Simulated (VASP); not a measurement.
# A VASP study of CaHf (RPBE): structure first, properties next, part 2 of 5

What structure does CaHf take at this level, and what are its properties? The cell is invented: it takes the structure of COD entry 1522699, ZrHg (space group 123 there), with all of its atoms replaced by other elements, volume scaled by an estimate. It may not be a known or stable phase.

VASP 6.6.1, plane waves and PAW; the level of theory is named at each step.

Still holding for the runs below: The k-mesh is coarse for a metal.

So far. Step 2 (Relaxing cell and atoms (RPBE)): It ends with forces that vanish by symmetry and a pressure of -0.02 GPa.

### Step 3. Second relaxation

Level of this step: RPBE; plane waves and PAW (Hf_pv, Ca_sv); invented cell (VASP).

The basis stayed that of the start cell while the cell moved. A rerun from the cell reached resets it; the error of the finite cutoff stays. The mesh changes with the cell too.

The input, INCAR:

```
SYSTEM = CaHf
PREC = Accurate
ENCUT = 400
EDIFF = 1E-06
NELM = 100
ISMEAR = 1
SIGMA = 0.2
LREAL = .FALSE.
ALGO = Normal
GGA = RP
LORBIT = 11
LWAVE = .FALSE.
LCHARG = .FALSE.
IBRION = 2
NSW = 60
ISIF = 3
EDIFFG = -0.01
```

The input, POSCAR:

```
CaHf
1.0
    3.2952715101      0.0000000000      0.0000000000
    0.0000000000      3.2952715101      0.0000000000
    0.0000000000      0.0000000000      5.3195293823
Hf Ca
1 1
Direct
    0.5000000000      0.5000000000      0.5000000000
    0.0000000000      0.0000000000      0.0000000000
```

The input, KPOINTS:

```
Automatic mesh
0
Gamma
8 8 5
0 0 0
```

PAW data sets: Hf_pv and Ca_sv (PBE family, release 64).

Started as:

```console
$ mpirun -np 1 vasp_std
```

The program printed:

```text
[banner, memory and clock lines left out]
running    1 mpi-ranks, on    1 nodes
 distrk:  each k-point on    1 cores,    1 groups
 distr:  one band on    1 cores,    1 groups

 POSCAR found type information on POSCAR HfCa
 POSCAR found :  2 types and       2 ions
 [... a notice as in an earlier step ...]

 LDA part: xc-table for (Slater+PW92), standard interpolation
 POSCAR, INCAR and KPOINTS ok, starting setup
 FFT: planning ... GRIDC
 FFT: planning ... GRID_SOFT
 FFT: planning ... GRID
 WAVECAR not read
 entering main loop
       N       E                     dE             d eps       ncg     rms          rms(c)
DAV:   1     0.983330810362E+02    0.98333E+02   -0.95383E+03  1260   0.111E+03
DAV:   2    -0.728766278289E+01   -0.10562E+03   -0.10458E+03  1494   0.297E+02
DAV:   3    -0.109488901108E+02   -0.36612E+01   -0.34802E+01  2100   0.419E+01
DAV:   4    -0.110500801540E+02   -0.10119E+00   -0.10036E+00  1712   0.646E+00
DAV:   5    -0.110542410513E+02   -0.41609E-02   -0.41604E-02  1970   0.921E-01    0.287E+01
DAV:   6    -0.102151132522E+02    0.83913E+00   -0.85872E+00  1562   0.101E+01    0.200E+01
DAV:   7    -0.100736921944E+02    0.14142E+00   -0.14774E+00  1604   0.490E+00    0.792E+00
DAV:   8    -0.100584715745E+02    0.15221E-01   -0.13697E-01  1800   0.208E+00    0.116E+00
DAV:   9    -0.100532194004E+02    0.52522E-02   -0.31446E-02  1654   0.756E-01    0.634E-01
DAV:  10    -0.100529409962E+02    0.27840E-03   -0.34493E-03  1694   0.263E-01    0.104E-01
DAV:  11    -0.100529478617E+02   -0.68655E-05   -0.11907E-04  1682   0.753E-02    0.302E-02
DAV:  12    -0.100529544511E+02   -0.65895E-05   -0.98250E-06  1870   0.261E-02    0.903E-03
DAV:  13    -0.100529543052E+02    0.14597E-06   -0.65487E-07  1206   0.362E-03
   1 F= -.10052954E+02 E0= -.10052145E+02  d E =-.100530E+02
 curvature:   0.00 expect dE= 0.000E+00 dE for cont linesearch  0.000E+00
 trial: gam= 0.00000 g(F)=  0.000E+00 g(S)=  0.509E-04 ort = 0.000E+00 (trialstep = 0.100E+01)
 search vector abs. value=  0.509E-04
 bond charge predicted
       N       E                     dE             d eps       ncg     rms          rms(c)
DAV:   1    -0.100532054010E+02   -0.25095E-03   -0.91797E-03  1302   0.957E-01    0.153E-01
DAV:   2    -0.100530477774E+02    0.15762E-03   -0.54500E-04  1870   0.202E-01    0.566E-02
DAV:   3    -0.100529887538E+02    0.59024E-04   -0.98009E-05  1948   0.799E-02    0.283E-02
DAV:   4    -0.100529816285E+02    0.71252E-05   -0.48627E-05  2262   0.436E-02    0.155E-02
DAV:   5    -0.100529842222E+02   -0.25936E-05   -0.25758E-06  1350   0.113E-02    0.646E-03
DAV:   6    -0.100529862481E+02   -0.20260E-05   -0.19034E-06  1286   0.784E-03    0.157E-03
DAV:   7    -0.100529864982E+02   -0.25008E-06   -0.28508E-07   810   0.396E-03
   2 F= -.10052986E+02 E0= -.10052138E+02  d E =-.321931E-04
[...]
3 F= -.10052989E+02 E0= -.10052123E+02  d E =-.348089E-04
[...]
4 F= -.10052973E+02 E0= -.10052070E+02  d E =-.186273E-04
[...]
5 F= -.10052991E+02 E0= -.10052117E+02  d E =-.363474E-04
[...]
6 F= -.10052991E+02 E0= -.10052122E+02  d E =-.364846E-04
 curvature:  -0.02 expect dE=-0.732E-06 dE for cont linesearch -0.102E-06
 ZBRENT: accuracy reached
 trial: gam= 0.00000 g(F)=  0.196E-66 g(S)=  0.427E-04 ort =-0.174E-04 (trialstep = 0.111E+01)
 search vector abs. value=  0.427E-04
 bond charge predicted
       N       E                     dE             d eps       ncg     rms          rms(c)
DAV:   1    -0.100533823740E+02   -0.39078E-03   -0.11363E-02  1266   0.109E+00    0.140E-01
DAV:   2    -0.100530934352E+02    0.28894E-03   -0.10364E-03  1488   0.271E-01    0.675E-02
DAV:   3    -0.100530002283E+02    0.93207E-04   -0.21333E-04  1798   0.125E-01    0.201E-02
DAV:   4    -0.100529967909E+02    0.34374E-05   -0.96085E-05  1982   0.537E-02    0.140E-02
DAV:   5    -0.100529971129E+02   -0.32203E-06   -0.36494E-06  1280   0.147E-02
   7 F= -.10052997E+02 E0= -.10052106E+02  d E =-.632316E-05
 trial-energy change:   -0.000006  1 .order   -0.000022   -0.000047    0.000003
 step:   1.0484(harm=  1.0484)  dis= 0.00000  next Energy=   -10.053013 (dE=-0.224E-04)
 reached required accuracy - stopping structural energy minimisation
```

Wall time 97 s (1 MPI rank of AMD EPYC 7R43, shared host); peak memory 0.14 GiB.

Parts of OUTCAR (step 3):

```text
  LATTYP: Found a simple tetragonal cell.
 ALAT       =     3.2952715101
 C/A-ratio  =     1.6142916801

The static configuration has the point symmetry D_4h.

 Found     45 irreducible k-points:

   k-points           NKPTS =     45   k-points in BZ     NKDIM =     45   number of bands    NBANDS=     14

   dimension x,y,z NGX =    24 NGY =   24 NGZ =   36
   dimension x,y,z NGXF=    48 NGYF=   48 NGZF=   72

   ENCUT  =  400.0 eV  29.40 Ry    5.42 a.u.   5.37  5.37  8.67*2*pi/ulx,y,z

   NELECT =      20.0000    total number of electrons

 E-fermi :   3.3723

 k-point     1 :       0.0000    0.0000    0.0000
  band No.  band energies     occupation
    ...
      6     -18.2853      2.00000
      7     -18.2853      2.00000
      8      -2.1279      2.00000
      9       1.5904      2.00000
     10       2.6527      2.00000
     11       4.1983     -0.00000
     12       5.5972     -0.00000
     13       5.7940     -0.00000
     14       5.7940     -0.00000

 k-point     2 :       0.1250    0.0000    0.0000
  band No.  band energies     occupation
    ...
      6     -18.3458      2.00000
      7     -18.2802      2.00000
      8      -1.8361      2.00000
      9       1.8342      2.00000
     10       2.8103      2.00052
     11       3.9556     -0.00030
     12       5.5189     -0.00000
     13       5.7113     -0.00000
     14       5.8959     -0.00000

  Total       -0.0109955     -0.0109955      0.0080094      0.0000000     -0.0000000      0.0000000
  in kB       -0.3050189     -0.3050189      0.2221826      0.0000000     -0.0000000      0.0000000
  external PRESSURE =      -0.1292851 kB  Pullay stress =       0.0000000 kB

  energy-cutoff  :      400.00
  volume of cell :       57.76
      direct lattice vectors                 reciprocal lattice vectors
     3.292909916  0.000000000 -0.000000000     0.303682769  0.000000000 -0.000000000
     0.000000000  3.292909916  0.000000000    -0.000000000  0.303682769  0.000000000
     0.000000000 -0.000000000  5.326474818     0.000000000  0.000000000  0.187741430

 POSITION                                       TOTAL-FORCE (eV/Angst)
 -----------------------------------------------------------------------------------
      1.64645      1.64645      2.66324        -0.000000      0.000000      0.000000
      0.00000      0.00000      0.00000         0.000000     -0.000000      0.000000
 -----------------------------------------------------------------------------------
    total drift:                                0.000000      0.000000     -0.000000

  FREE ENERGIE OF THE ION-ELECTRON SYSTEM (eV)
  ---------------------------------------------------
  free  energy   TOTEN  =       -10.0529971129 eV

  energy  without entropy=      -10.0503244166  energy(sigma->0) =      -10.05210621

 total charge
# of ion       s       p       d       tot
------------------------------------------
    1        0.396   6.203   1.398   7.997
    2        2.087   5.846   0.268   8.200
--------------------------------------------------
tot          2.482  12.049   1.666  16.197

[... 2 parts as in an earlier step ...]

[... 7 further parts left out ...]
```

CONTCAR:

```
CaHf
   1.00000000000000
     3.2929099164879014    0.0000000000000000   -0.0000000000000000
     0.0000000000000000    3.2929099164879014    0.0000000000000000
     0.0000000000000000   -0.0000000000000000    5.3264748178862344
  Hf              Ca
     1     1
Direct
     0.5000000000000000    0.5000000000000000    0.5000000000000000
     0.0000000000000000    0.0000000000000000    0.0000000000000000
```

The steps of the relaxation:

```csv
step,energy less that of the first step (eV),largest force (eV/Å),pressure (GPa),volume (Å³)
1,0.0000,0.0000,-0.05,57.76
2,0.0000,0.0000,0.01,57.69
3,0.0000,0.0000,0.02,57.65
4,0.0000,0.0000,0.09,57.58
5,0.0000,0.0000,0.07,57.64
6,0.0000,0.0000,0.06,57.65
7,0.0000,0.0000,-0.01,57.76
```

```csv
"conventional cell, symmetrised",before,after,change
a (Å),3.295,3.293,-0.1 %
b (Å),3.295,3.293,-0.1 %
c (Å),5.320,5.326,+0.1 %
volume (Å³/atom),28.88,28.88,-0.0 %
```

The relaxed structure:

```cif
data_structure
_symmetry_space_group_name_H-M 'P 1'
_symmetry_Int_Tables_number 1
_cell_length_a 3.2929
_cell_length_b 3.2929
_cell_length_c 5.3265
_cell_angle_alpha 90.000
_cell_angle_beta 90.000
_cell_angle_gamma 90.000
_cell_volume 57.76
loop_
_atom_site_label
_atom_site_type_symbol
_atom_site_fract_x
_atom_site_fract_y
_atom_site_fract_z
_atom_site_occupancy
Hf1 Hf 0.50000 0.50000 0.50000 1
Ca2 Ca 0.00000 0.00000 0.00000 1
```

This step gave:

* irreducible k-points: 45
* Fermi energy: 3.372 eV
* pressure: -0.01293 GPa
* SCF cycles over all ionic steps: 45

It ends with forces that vanish by symmetry and a pressure of -0.01 GPa. The volume moved by only 0.01 %, so the volume is settled.

### Step 4. Single point with fields (RPBE)

The relaxed cell gets a fresh self-consistent run, on a basis set for its own volume, to fix the density and to check the remaining stress.

Edit INCAR of step 3 so:

```diff
@@ -12,6 +12,5 @@
 LWAVE = .FALSE.
-LCHARG = .FALSE.
-IBRION = 2
-NSW = 60
-ISIF = 3
-EDIFFG = -0.01
+LCHARG = .TRUE.
+ISIF = 2
+LELF = .TRUE.
+LVHAR = .TRUE.
```

The input, POSCAR:

```
CaHf
1.0
    3.2929099165      0.0000000000      0.0000000000
    0.0000000000      3.2929099165      0.0000000000
    0.0000000000      0.0000000000      5.3264748179
Hf Ca
1 1
Direct
    0.5000000000      0.5000000000      0.5000000000
    0.0000000000      0.0000000000      0.0000000000
```

KPOINTS is that of step 3.

Started as:

```console
$ mpirun -np 1 vasp_std
```

The program printed:

```text
[... set-up lines as in an earlier step ...]
 entering main loop
       N       E                     dE             d eps       ncg     rms          rms(c)
DAV:   1     0.984737441396E+02    0.98474E+02   -0.96091E+03  1260   0.111E+03
DAV:   2    -0.722759450197E+01   -0.10570E+03   -0.10472E+03  1482   0.294E+02
DAV:   3    -0.109434681599E+02   -0.37159E+01   -0.36110E+01  2028   0.427E+01
DAV:   4    -0.110513638926E+02   -0.10790E+00   -0.10783E+00  1818   0.699E+00
DAV:   5    -0.110536427919E+02   -0.22789E-02   -0.22788E-02  1904   0.873E-01    0.287E+01
DAV:   6    -0.102164227153E+02    0.83722E+00   -0.86146E+00  1580   0.101E+01    0.200E+01
DAV:   7    -0.100742658534E+02    0.14216E+00   -0.15017E+00  1598   0.491E+00    0.795E+00
DAV:   8    -0.100585813060E+02    0.15685E-01   -0.13893E-01  1812   0.209E+00    0.116E+00
DAV:   9    -0.100532658059E+02    0.53155E-02   -0.31612E-02  1660   0.758E-01    0.635E-01
DAV:  10    -0.100529813036E+02    0.28450E-03   -0.34691E-03  1680   0.265E-01    0.104E-01
DAV:  11    -0.100529889349E+02   -0.76313E-05   -0.11814E-04  1704   0.754E-02    0.313E-02
DAV:  12    -0.100529956173E+02   -0.66824E-05   -0.98916E-06  1902   0.262E-02    0.109E-02
DAV:  13    -0.100529954584E+02    0.15883E-06   -0.71754E-07  1200   0.370E-03
   1 F= -.10052995E+02 E0= -.10052105E+02  d E =-.267148E-02
```

Wall time 38 s (1 MPI rank); peak memory 0.13 GiB.

Parts of OUTCAR (step 4):

```text
  LATTYP: Found a simple tetragonal cell.
 ALAT       =     3.2929099165
 C/A-ratio  =     1.6175586193

The static configuration has the point symmetry D_4h.

 Found     45 irreducible k-points:

   ENCUT  =  400.0 eV  29.40 Ry    5.42 a.u.   5.37  5.37  8.69*2*pi/ulx,y,z

   NELECT =      20.0000    total number of electrons

 E-fermi :   3.3724

 k-point     1 :       0.0000    0.0000    0.0000
  band No.  band energies     occupation
    ...
      6     -18.2859      2.00000
      7     -18.2859      2.00000
      8      -2.1277      2.00000
      9       1.5908      2.00000
     10       2.6529      2.00000
     11       4.1983     -0.00000
     12       5.5970     -0.00000
     13       5.7942     -0.00000
     14       5.7942     -0.00000

 k-point     2 :       0.1250    0.0000    0.0000
  band No.  band energies     occupation
    ...
      6     -18.3464      2.00000
      7     -18.2808      2.00000
      8      -1.8359      2.00000
      9       1.8346      2.00000
     10       2.8105      2.00052
     11       3.9556     -0.00030
     12       5.5190     -0.00000
     13       5.7111     -0.00000
     14       5.8961     -0.00000

  Total       -0.0215718     -0.0215718     -0.0050100      0.0000000      0.0000000      0.0000000
  in kB       -0.5984073     -0.5984073     -0.1389802      0.0000000      0.0000000      0.0000000
  external PRESSURE =      -0.4452650 kB  Pullay stress =       0.0000000 kB

  energy-cutoff  :      400.00
  volume of cell :       57.76
      direct lattice vectors                 reciprocal lattice vectors
     3.292909917  0.000000000  0.000000000     0.303682769  0.000000000  0.000000000
     0.000000000  3.292909917  0.000000000     0.000000000  0.303682769  0.000000000
     0.000000000  0.000000000  5.326474818     0.000000000  0.000000000  0.187741430

 POSITION                                       TOTAL-FORCE (eV/Angst)
 -----------------------------------------------------------------------------------
      1.64645      1.64645      2.66324         0.000000      0.000000      0.000000
      0.00000      0.00000      0.00000         0.000000      0.000000      0.000000
 -----------------------------------------------------------------------------------
    total drift:                                0.000000      0.000000     -0.000000

  FREE ENERGIE OF THE ION-ELECTRON SYSTEM (eV)
  ---------------------------------------------------
  free  energy   TOTEN  =       -10.0529954584 eV

  energy  without entropy=      -10.0503239772  energy(sigma->0) =      -10.05210496

[... 6 parts as in an earlier step ...]

[... 5 further parts left out ...]
```

Numbers from this step:

| Property | Result |
| --- | --- |
| SCF cycles | 13 |
| pressure | -0.04453 GPa |

Valence electrons inside each PAW sphere by angular momentum. Sphere charges, by row:

```csv
atom,s (e),p (e),d (e),tot (e)
Hf1,0.396,6.203,1.398,7.997
Ca2,2.087,5.846,0.268,8.2
```

ELF in the ac plane at fractional y = 0.000, with atoms of Ca within 0.2 Å of it. It is the smooth field of the valence electrons, not physical close to the nuclei.

Values, 22 rows by 14 columns, each cell a mean:
```
0.64 0.67 0.71 0.67 0.37 0.08 0.06 0.08 0.06 0.11 0.44 0.68 0.71 0.66
0.69 0.70 0.69 0.56 0.24 0.07 0.10 0.13 0.09 0.08 0.30 0.59 0.70 0.70
0.68 0.65 0.55 0.33 0.11 0.09 0.19 0.25 0.17 0.08 0.14 0.37 0.57 0.66
0.42 0.36 0.24 0.11 0.09 0.19 0.35 0.43 0.33 0.15 0.08 0.13 0.26 0.38
0.10 0.09 0.08 0.10 0.20 0.39 0.54 0.59 0.52 0.34 0.18 0.10 0.08 0.09
0.12 0.14 0.18 0.27 0.40 0.55 0.62 0.65 0.62 0.52 0.38 0.25 0.17 0.13
0.32 0.34 0.38 0.44 0.52 0.59 0.62 0.63 0.62 0.58 0.51 0.43 0.38 0.34
0.52 0.52 0.52 0.52 0.53 0.55 0.57 0.58 0.57 0.55 0.53 0.52 0.52 0.52
0.61 0.59 0.56 0.52 0.49 0.48 0.49 0.49 0.49 0.48 0.50 0.53 0.57 0.60
0.64 0.61 0.56 0.49 0.44 0.41 0.40 0.40 0.40 0.42 0.45 0.50 0.57 0.62
0.64 0.62 0.56 0.48 0.42 0.38 0.37 0.37 0.37 0.39 0.43 0.49 0.57 0.62
0.64 0.61 0.56 0.49 0.43 0.40 0.39 0.39 0.40 0.41 0.44 0.50 0.57 0.62
0.62 0.60 0.56 0.51 0.48 0.46 0.46 0.46 0.46 0.47 0.48 0.52 0.57 0.61
0.55 0.54 0.54 0.53 0.53 0.54 0.56 0.56 0.56 0.54 0.53 0.53 0.54 0.54
0.36 0.38 0.41 0.47 0.53 0.59 0.62 0.63 0.62 0.58 0.52 0.46 0.41 0.37
0.15 0.17 0.21 0.30 0.43 0.56 0.63 0.65 0.62 0.53 0.40 0.28 0.20 0.16
0.08 0.07 0.08 0.13 0.24 0.43 0.56 0.61 0.55 0.38 0.21 0.12 0.08 0.08
0.34 0.28 0.17 0.09 0.10 0.23 0.40 0.47 0.38 0.19 0.09 0.10 0.19 0.29
0.67 0.64 0.51 0.28 0.10 0.10 0.21 0.28 0.19 0.08 0.12 0.32 0.54 0.65
0.70 0.70 0.68 0.53 0.21 0.07 0.11 0.15 0.10 0.08 0.27 0.57 0.69 0.70
0.65 0.68 0.71 0.66 0.35 0.07 0.07 0.08 0.06 0.11 0.42 0.67 0.71 0.67
0.62 0.65 0.70 0.69 0.42 0.09 0.05 0.06 0.05 0.13 0.49 0.69 0.70 0.64
```
Columns run along a (3.3 Å), rows up along c (5.3 Å). Atoms in or near the plane, at fractional coordinates: Ca at (0.00, 0.00).

Valence density in the ac plane at fractional y = 0.000, with atoms of Ca within 0.2 Å of it. It is the smooth field of the valence electrons, not physical close to the nuclei.

Ten steps, logarithmic in the rise over the least value, from '0' (0.1 e/Å³) to '9' (7.2 e/Å³):
```
99875310000135789
98875210000125788
77653200000023567
65532100000012355
33221000000001223
11100000000000011
00000000110000000
00000011111100000
00000111111110000
00001111111111000
00011111111111100
00011111111111100
00011111111111100
00011111111111100
00011111111111100
00011111111111100
00001111111111000
00000111111110000
00000011111100000
00000000110000000
11100000000000011
33221000000001223
65532100000012355
77653200000023567
98875210000125788
99875310000135789
99986310000136899
```
Columns run along a (3.3 Å), rows up along c (5.3 Å). Atoms in or near the plane, at fractional coordinates: Ca at (0.00, 0.00).

Electrostatic potential energy in the ac plane at fractional y = 0.000, with atoms of Ca within 0.2 Å of it. With pseudopotentials it is smooth inside the atoms' cores, unlike the true potential.

Values in eV, 22 rows by 14 columns, each cell a mean:
```
-30 -30 -26 -19 -11  -4  -2  -1  -2  -5 -12 -20 -27 -30
-28 -26 -21 -15  -8  -3  -1  -1  -1  -4  -9 -16 -22 -27
-20 -18 -15 -10  -5  -2   0   0   0  -2  -5 -10 -15 -19
-12 -10  -8  -4  -2   0   1   1   1   0  -2  -5  -8 -11
 -4  -3  -2  -1   0   1   2   2   2   1   0  -1  -2  -3
  0   0   1   1   2   2   2   2   2   2   2   1   1   0
  2   2   2   2   2   2   2   2   2   2   2   2   2   2
  3   3   3   3   2   2   1   1   1   2   2   3   3   3
  4   4   3   3   2   1   1   0   1   1   2   3   3   4
  4   4   3   3   1   0   0   0   0   1   2   3   4   4
  4   4   3   2   1   0   0  -1   0   1   2   3   4   4
  4   4   3   3   1   0   0   0   0   1   2   3   4   4
  4   4   3   3   2   1   0   0   0   1   2   3   3   4
  4   3   3   3   2   2   1   1   1   2   2   3   3   3
  2   2   2   2   2   2   2   2   2   2   2   2   2   2
  1   1   1   1   2   2   2   2   2   2   2   1   1   1
 -3  -2  -1   0   1   1   2   2   2   1   0  -1  -2  -2
-10  -8  -6  -3  -1   0   1   1   1   0  -2  -4  -6  -9
-19 -17 -14  -9  -4  -1   0   0   0  -2  -5  -9 -14 -18
-27 -25 -20 -14  -7  -3  -1   0  -1  -4  -9 -15 -21 -25
-30 -29 -25 -18 -10  -4  -2  -1  -2  -5 -12 -19 -26 -30
-30 -30 -27 -20 -12  -5  -2  -2  -3  -6 -13 -21 -28 -30
```
Columns run along a (3.3 Å; values clipped at the 3rd and 97th percentile), rows up along c (5.3 Å). Atoms in or near the plane, at fractional coordinates: Ca at (0.00, 0.00).

In this run the pressure is -0.04 GPa, small enough to go on.

(Continued in part 3 of 5.)

[Lines on the potential files, build, host, timing and source positions are cut from VASP's logs without a mark.]

[Logs are printed without paths, hosts, clocks, repeated set-up lines and the standing remarks that a program may print on its own settings, such as how far it seeks lower states.]

[Hosts, paths, dates, database ids (printed as entryN), source tags and the programs' standing remarks are cut or masked in the printed files.]

[A measured line is paired with the nearest computed mode of its activity, which favours agreement.]

[In band tables of VASP the shares of atoms and orbitals are scaled to a sum of 1 inside the atoms' spheres.]
